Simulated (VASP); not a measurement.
# Cu3Pt (Pm-3m) in VASP: single point with PBEsol

Aim: the single point of Cu3Pt with PBEsol.

Program: VASP 6.6.1. These are calculated values, not measurements. Logs are shortened: lines on timing, memory, paths and dates and some standing lists are left out, and cuts for length are marked.

## (1) The cell of the first run

The structure is cubic, space group Pm-3m (No. 221). Conventional cell: a = 3.666 Å, b = 3.666 Å, c = 3.666 Å, α = 90.00°, β = 90.00°, γ = 90.00°. Within 3.4 Å of Cu (site symmetry 4/mmm) lie 8 Cu at 2.59 Å and 4 Pt at 2.59 Å. Pt (site symmetry m-3m) has 12 Cu at 2.59 Å within 3.4 Å.

## (2) Single point, PBEsol

Input file INCAR:

```
SYSTEM = Cu3Pt
PREC = Accurate ; ENCUT = 600
EDIFF = 1E-6 ; ISMEAR = 0
SIGMA = 0.1 ; LREAL = .FALSE.
LASPH = .TRUE. ; NELM = 120
ALGO = Normal ; ISIF = 2
LWAVE = .FALSE. ; LCHARG = .FALSE.
GGA = PS ; NBANDS = 30
GGA_COMPAT = .FALSE.
```

Input file KPOINTS:

```
Automatic mesh
0
G
  12 12 12
  0 0 0
```

Input file POSCAR:

```
Cu3Pt
1.0
    3.6664640946      0.0000000000      0.0000000000
    0.0000000000      3.6664640946      0.0000000000
    0.0000000000      0.0000000000      3.6664640946
Cu Pt
3 1
Direct
    0.0000000000      0.5000000000      0.5000000000
    0.5000000000      0.0000000000      0.5000000000
    0.5000000000      0.5000000000      0.0000000000
    0.0000000000      0.0000000000      0.0000000000
```

Potentials or basis: VASP PAW PBE potentials, release 64 (Cu, Pt).

Command:

```
cat potpaw_PBE.64/Cu/POTCAR potpaw_PBE.64/Pt/POTCAR > POTCAR
mpirun -np 1 vasp_std > vasp.out
```

OUTCAR:

```text
SYSTEM = Cu3Pt
   PREC = Accurate
   ENCUT = 600
   EDIFF = 1E-6
   ISMEAR = 0
   LREAL = .FALSE.
   LASPH = .TRUE.
   NELM = 120
   ISIF = 2
   GGA = PS

 ion  position               nearest neighbor table
   1  0.000  0.500  0.500-   2 2.59   3 2.59   4 2.59   3 2.59   4 2.59   2 2.59   4 2.59   4 2.59
                             2 2.59   3 2.59   3 2.59   2 2.59
   2  0.500  0.000  0.500-   1 2.59   3 2.59   4 2.59   3 2.59   4 2.59   1 2.59   3 2.59   3 2.59
                             1 2.59   4 2.59   4 2.59   1 2.59
   3  0.500  0.500  0.000-   1 2.59   2 2.59   4 2.59   1 2.59   2 2.59   2 2.59   4 2.59   2 2.59
                             1 2.59   4 2.59   1 2.59   4 2.59
   4  0.000  0.000  0.000-   1 2.59   2 2.59   3 2.59   1 2.59   2 2.59   1 2.59   3 2.59   1 2.59
                             2 2.59   3 2.59   2 2.59   3 2.59

  LATTYP: Found a simple cubic cell.
 ALAT       =     3.6664640946

  Lattice vectors:

 A1 = (   3.6664640946,   0.0000000000,   0.0000000000)
 A2 = (   0.0000000000,   3.6664640946,   0.0000000000)
 A3 = (   0.0000000000,   0.0000000000,   3.6664640946)

Analysis of symmetry for initial positions (statically):
=====================================================================
 Subroutine PRICEL returns:
 Original cell was already a primitive cell.

 Routine SETGRP: Setting up the symmetry group for a
 simple cubic supercell.

 Subroutine GETGRP returns: Found 48 space group operations
 (whereof 48 operations were pure point group operations)
 out of a pool of 48 trial point group operations.

The static configuration has the point symmetry O_h .

Analysis of symmetry for dynamics (positions and initial velocities):
=====================================================================
 Subroutine PRICEL returns:
 Original cell was already a primitive cell.

 Routine SETGRP: Setting up the symmetry group for a
 simple cubic supercell.

 Subroutine GETGRP returns: Found 48 space group operations
 (whereof 48 operations were pure point group operations)
 out of a pool of 48 trial point group operations.

The dynamic configuration has the point symmetry O_h .

 Subroutine INISYM returns: Found 48 space group operations
 (whereof 48 operations are pure point group operations),
 and found     1 'primitive' translations

----------------------------------------------------------------------------------------

                                     Primitive cell

[... 94 lines left out ...]
   EDIFF  = 0.1E-05   stopping-criterion for ELM
   LREAL  =      F    real-space projection
   EDIFFG = 0.1E-04   stopping-criterion for IOM
   NSW    =      0    number of steps for IOM
   IBRION =     -1    ionic relax: 0-MD 1-quasi-New 2-CG
   NFREE  =      0    steps in history (QN), initial steepest desc. (CG)
   ISIF   =      2    stress and relaxation
   ISYM   =      2    0-nonsym 1-usesym 2-fastsym
   POTIM  = 0.5000    time-step for ionic-motion
   TEBEG  =    0.0;   TEEND  =   0.0 temperature during run
   PSTRESS=    0.0 pullay stress
   NELECT =      43.0000    total number of electrons
   NUPDOWN=      -1.0000    fix difference up-down
   EMIN   =  10.00;   EMAX   =-10.00  energy-range for DOS
   EFERMI =   0.00;   METHOD = LEGACY
   ISMEAR =     0;   SIGMA  =   0.10  broadening in eV -4-tet -1-fermi 0-gaus
   EFERMI_NEDOS =   21; number of points for ismear=-14 and -15
   IALGO  =     38    algorithm
   IMIX   =      4    mixing-type and parameters
     AMIX     =   0.40;   BMIX     =  1.00
     AMIX_MAG =   1.60;   BMIX_MAG =  1.00
  volume/ion in A,a.u.               =      12.32        83.15
  Fermi-wavevector in a.u.,A,eV,Ry     =   1.564289  2.956077 33.293440  2.446999
  Thomas-Fermi vector in A             =   2.666934
   LORBIT       =      0    0 simple, 1 ext, 2 COOP (PROOUT), +10 PAW based schemes
   GGA     = PS    functional components
   LHFCALC =     F    Hartree Fock is set to
   AEXX    =    0.0000 exact exchange contribution
   IVDW    =     0    specifies the selected vdW correction
   LEPSILON=     F    determine dielectric tensor
   LRPA    =     F    only Hartree local field effects (RPA)
 non-spin polarized calculation
 Gauss-broadening in eV      SIGMA  =   0.10
  energy-cutoff  :      600.00
  volume of cell :       49.29
 maximum number of plane-waves:      1671
 NGX is ok and might be reduce to    30
   NGX = 15   NGY = 15   NGZ = 15

 number of electron      42.9999996 magnetization

 Free energy of the ion-electron system (eV)
  ---------------------------------------------------
  ext. energy  EPLUGINS =         0.00000000
  ---------------------------------------------------
  free energy    TOTEN  =       -20.42787148 eV

  energy without entropy =      -20.42063213  energy(sigma->0) =      -20.42425181

 E-fermi :   8.4634     XC(G=0): -13.2533

 val. band max:        8.4492198417   @ k =   0.5000   0.5000   0.0000
 cond. band min:       8.4663898351   @ k =   0.4167   0.3333   0.0833
 fundamental gap:      0.0171699934
 Fermi energy:         8.4633917275

 k-point     1 :       0.0000    0.0000    0.0000
  band No.  band energies     occupation
      1      -1.0171      2.00000
      2       2.8237      2.00000
      3       2.8237      2.00000
      4       3.7298      2.00000
      5       3.7298      2.00000
      6       3.7298      2.00000
[... 781 lines left out ...]
     29      20.9458      0.00000
     30      21.2692      0.00000

 [... further k-points ...]

------------------------ aborting loop because EDIFF is reached ----------------------------------------

  FORCE on cell =-STRESS in cart. coord.  units (eV):
  Direction    XX          YY          ZZ          XY          YZ          ZX
  --------------------------------------------------------------------------------------
  -------------------------------------------------------------------------------------
  Total        0.1820342      0.1820342      0.1820342      0.0000000      0.0000000     -0.0000000
  in kB        5.9172689      5.9172689      5.9172689      0.0000000      0.0000000     -0.0000000
  external PRESSURE =       5.9172689 kB  Pullay stress =       0.0000000 kB

 VOLUME and BASIS-vectors are now :
 -----------------------------------------------------------------------------
  energy-cutoff  :      600.00
  volume of cell :       49.29
      direct lattice vectors                 reciprocal lattice vectors
     3.666464095  0.000000000  0.000000000     0.272742341  0.000000000  0.000000000
     0.000000000  3.666464095  0.000000000     0.000000000  0.272742341  0.000000000
     0.000000000  0.000000000  3.666464095     0.000000000  0.000000000  0.272742341

 POSITION                                       TOTAL-FORCE (eV/Angst)
 -----------------------------------------------------------------------------------
      0.00000      1.83323      1.83323         0.000000      0.000000      0.000000
      1.83323      0.00000      1.83323         0.000000      0.000000      0.000000
      1.83323      1.83323      0.00000         0.000000      0.000000      0.000000
      0.00000      0.00000      0.00000         0.000000      0.000000      0.000000
 -----------------------------------------------------------------------------------
    total drift:                                0.000000      0.000000     -0.000000

  FREE ENERGIE OF THE ION-ELECTRON SYSTEM (eV)
  ---------------------------------------------------
  free  energy   TOTEN  =       -20.4278714845 eV

  energy  without entropy=      -20.4206321283  energy(sigma->0) =      -20.42425181
```

It took 2.6 min on 1 thread of Intel Xeon 8481C, shared host; peak memory 0.27 GiB.

Results:

- Free energy: -20.4279 eV
- Pressure: 0.6 GPa
- Band gap on the k mesh: zero (an odd number of electrons rules out a gap without spin polarisation)

Caveat: the PAW data sets were made with another functional, which shifts forces and pressure a little; spin-orbit coupling is left out, which moves the levels of the heavy elements.
